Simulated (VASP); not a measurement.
Here is the system:

```
CsI
1.0
    4.50425     0.00000     0.00000
    0.00000     4.57620     0.00000
    0.00000     0.00000     4.60517
Cs I
1 1
Direct
  0.00000   0.00000   0.00000
  0.51164   0.50000   0.50000
```

Calculation: PBE GGA, VASP's PBE PAW potentials (set 64) (plane waves; VASP 6.6.1). Run with 400 eV cut-off, 5×5×5 Γ-centred mesh, Gaussian smearing of 0.050 eV, potentials Cs_sv I.

**Question.** Give the stress tensor in GPa (positive for a compressed cell).

**Answer.** 
```
1.07  0.00  0.00
0.00  0.78  0.00
0.00  0.00  0.67
```
The pressure is its mean diagonal, 0.84 GPa.

The compound is CsI in the CsCl type structure. The cell was not relaxed at this level, atoms are displaced from their ideal sites.
